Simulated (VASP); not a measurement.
All values below come from PBEsol GGA, VASP's PBE PAW potentials (set 64) (plane waves; VASP).

VASP input:

File KPOINTS:
```
K-points
0
Gamma
  6 6 3
```

**INCAR**
```
SYSTEM  =  Mg3Sb2
PREC  =  Accurate; ENCUT  =  520; LREAL  =  F
LASPH  =  T
EDIFF  =  1E-7; NELM  =  100; ALGO  =  Normal
LMAXMIX  =  4
ISMEAR  =  0; SIGMA  =  0.05
GGA  =  PS
IBRION  =  2; NSW  =  30; ISIF  =  4
EDIFFG  =  -0.01
LWAVE  =  F; LCHARG  =  F
```

**POSCAR**
```
Mg3Sb2
1
    2.3042076544    -3.9910048892     0.0000000000
    2.3042076544     3.9910048892     0.0000000000
    0.0000000000     0.0000000000     7.2267109195
Mg Sb
3 2
Direct
  0.0000000000   0.0000000000   1.0000000000
  0.3333330000   0.6666670000   0.6339901148
  0.6666670000   0.3333330000   0.3660098852
  0.3333330000   0.6666670000   0.2241337230
  0.6666670000   0.3333330000   0.7758662770
```

POTCAR, in this order: Mg Sb (PBE.64 set). Program: vasp_std.

Output

File OSZICAR:
```
       N       E                     dE             d eps       ncg     rms          rms(c)
DAV:   1     0.482660548500E+02    0.48266E+02   -0.53077E+03   408   0.101E+03
DAV:   2    -0.125366173137E+02   -0.60803E+02   -0.56769E+02   504   0.137E+02
DAV:   3    -0.166825445678E+02   -0.41459E+01   -0.38735E+01   536   0.380E+01
DAV:   4    -0.167729754469E+02   -0.90431E-01   -0.90134E-01   472   0.578E+00
DAV:   5    -0.167744545354E+02   -0.14791E-02   -0.14785E-02   504   0.893E-01    0.424E+00
DAV:   6    -0.162387014180E+02    0.53575E+00   -0.72646E-01   440   0.386E+00    0.257E+00
DAV:   7    -0.161182561662E+02    0.12045E+00   -0.46403E-01   492   0.317E+00    0.101E+00
DAV:   8    -0.161142493894E+02    0.40068E-02   -0.20942E-02   464   0.912E-01    0.489E-02
DAV:   9    -0.161141893653E+02    0.60024E-04   -0.73956E-04   488   0.197E-01    0.309E-02
DAV:  10    -0.161142031039E+02   -0.13739E-04   -0.60355E-05   472   0.524E-02    0.107E-02
DAV:  11    -0.161142083827E+02   -0.52788E-05   -0.10527E-05   452   0.197E-02    0.564E-03
DAV:  12    -0.161142081414E+02    0.24135E-06   -0.30226E-06   500   0.940E-03    0.165E-03
DAV:  13    -0.161142081814E+02   -0.40048E-07   -0.23207E-07   448   0.316E-03
   1 F= -.16114208E+02 E0= -.16114104E+02  d E =-.161142E+02
       N       E                     dE             d eps       ncg     rms          rms(c)
DAV:   1    -0.161152770696E+02   -0.10689E-02   -0.13593E-02   464   0.674E-01    0.510E-02
DAV:   2    -0.161151566346E+02    0.12044E-03   -0.45256E-04   492   0.137E-01    0.300E-02
DAV:   3    -0.161150782643E+02    0.78370E-04   -0.20920E-04   500   0.752E-02    0.353E-03
DAV:   4    -0.161150792599E+02   -0.99560E-06   -0.11814E-05   452   0.214E-02    0.262E-03
DAV:   5    -0.161150792526E+02    0.73203E-08   -0.12708E-07   352   0.309E-03
   2 F= -.16115079E+02 E0= -.16115015E+02  d E =-.871071E-03
       N       E                     dE             d eps       ncg     rms          rms(c)
DAV:   1    -0.161159980289E+02   -0.91877E-03   -0.23952E-02   464   0.894E-01    0.679E-02
DAV:   2    -0.161157823211E+02    0.21571E-03   -0.80093E-04   488   0.183E-01    0.399E-02
DAV:   3    -0.161156417143E+02    0.14061E-03   -0.37668E-04   484   0.101E-01    0.469E-03
DAV:   4    -0.161156435328E+02   -0.18186E-05   -0.21203E-05   448   0.286E-02    0.345E-03
DAV:   5    -0.161156435232E+02    0.95879E-08   -0.25542E-07   464   0.411E-03
   3 F= -.16115644E+02 E0= -.16115613E+02  d E =-.143534E-02
       N       E                     dE             d eps       ncg     rms          rms(c)
DAV:   1    -0.161157140605E+02   -0.70528E-04   -0.23423E-03   468   0.280E-01    0.212E-02
DAV:   2    -0.161156929614E+02    0.21099E-04   -0.78462E-05   484   0.571E-02    0.125E-02
DAV:   3    -0.161156792407E+02    0.13721E-04   -0.37417E-05   496   0.318E-02    0.149E-03
DAV:   4    -0.161156794128E+02   -0.17200E-06   -0.20924E-06   452   0.899E-03    0.108E-03
DAV:   5    -0.161156794106E+02    0.21740E-08   -0.20871E-08   256   0.127E-03
   4 F= -.16115679E+02 E0= -.16115655E+02  d E =-.147123E-02
       N       E                     dE             d eps       ncg     rms          rms(c)
DAV:   1    -0.161158617431E+02   -0.18233E-03   -0.43414E-03   412   0.423E-01    0.128E-02
DAV:   2    -0.161158701323E+02   -0.83892E-05   -0.21122E-04   468   0.976E-02    0.609E-03
DAV:   3    -0.161158676409E+02    0.24913E-05   -0.10530E-05   484   0.215E-02    0.226E-03
DAV:   4    -0.161158677141E+02   -0.73195E-07   -0.18877E-06   456   0.880E-03    0.115E-03
DAV:   5    -0.161158677342E+02   -0.20055E-07   -0.19136E-07   336   0.261E-03
   5 F= -.16115868E+02 E0= -.16115846E+02  d E =-.188324E-03
       N       E                     dE             d eps       ncg     rms          rms(c)
DAV:   1    -0.161159284411E+02   -0.60727E-04   -0.22615E-03   412   0.306E-01    0.928E-03
DAV:   2    -0.161159329386E+02   -0.44975E-05   -0.11047E-04   468   0.706E-02    0.442E-03
DAV:   3    -0.161159316941E+02    0.12446E-05   -0.55029E-06   484   0.156E-02    0.164E-03
DAV:   4    -0.161159317461E+02   -0.52019E-07   -0.99032E-07   456   0.637E-03
   6 F= -.16115932E+02 E0= -.16115912E+02  d E =-.252336E-03
```

**OUTCAR**
```
------------------------ aborting loop because EDIFF is reached ----------------------------------------
  FORCE on cell =-STRESS in cart. coord.  units (eV):
  Direction    XX          YY          ZZ          XY          YZ          ZX
  --------------------------------------------------------------------------------------
  Total       -1.0167426     -1.0167427     -1.0289414      0.0000000     -0.0000000      0.0000000
  in kB      -12.2559518    -12.2559527    -12.4029977      0.0000000     -0.0000000      0.0000000
  external PRESSURE =     -12.3049674 kB  Pullay stress =       0.0000000 kB
  volume of cell :      132.92
      direct lattice vectors                 reciprocal lattice vectors
     2.297845016 -3.979984457 -0.000000000     0.217595180 -0.125628631  0.000000000
     2.297845016  3.979984457  0.000000000     0.217595180  0.125628631 -0.000000000
     0.000000000  0.000000000  7.266787295     0.000000000 -0.000000000  0.137612394
 POSITION                                       TOTAL-FORCE (eV/Angst)
 -----------------------------------------------------------------------------------
      0.00000     -0.00000      0.00000         0.000000     -0.000000     -0.000000
      2.29785      1.32666      4.60176         0.000000     -0.000000     -0.009650
      2.29785     -1.32666      2.66502         0.000000      0.000000      0.009650
      2.29785      1.32666      1.64015        -0.000000      0.000000      0.000688
      2.29785     -1.32666      5.62663        -0.000000     -0.000000     -0.000688
 -----------------------------------------------------------------------------------
    total drift:                                0.000000      0.000000      0.000000
  FREE ENERGIE OF THE ION-ELECTRON SYSTEM (eV)
  ---------------------------------------------------
  free  energy   TOTEN  =       -16.1159317461 eV

  energy  without entropy=      -16.1158925466  energy(sigma->0) =      -16.11591215

 reached required accuracy - stopping structural energy minimisation
```
(Selected blocks of OUTCAR.)

File CONTCAR:
```
Mg3Sb2
   1.00000000000000
     2.2978450155162484   -3.9799844565662110   -0.0000000000000000
     2.2978450155162484    3.9799844565662110    0.0000000000000000
     0.0000000000000000    0.0000000000000000    7.2667872952500527
  Mg              Sb
     3     2
Direct
     0.0000000000000000    0.0000000000000000    0.0000000000000000
     0.3333330000000032    0.6666669999999968    0.6332597326133057
     0.6666669999999968    0.3333330000000032    0.3667402673866943
     0.3333330000000032    0.6666669999999968    0.2257055179159409
     0.6666669999999968    0.3333330000000032    0.7742944820840592
```

The compound is Mg3Sb2 in the a-la2o3 structure. This cell is one point of a volume scan, at 1.03 of the reference volume. Symmetry was kept, so distortions that lower it aren't found.
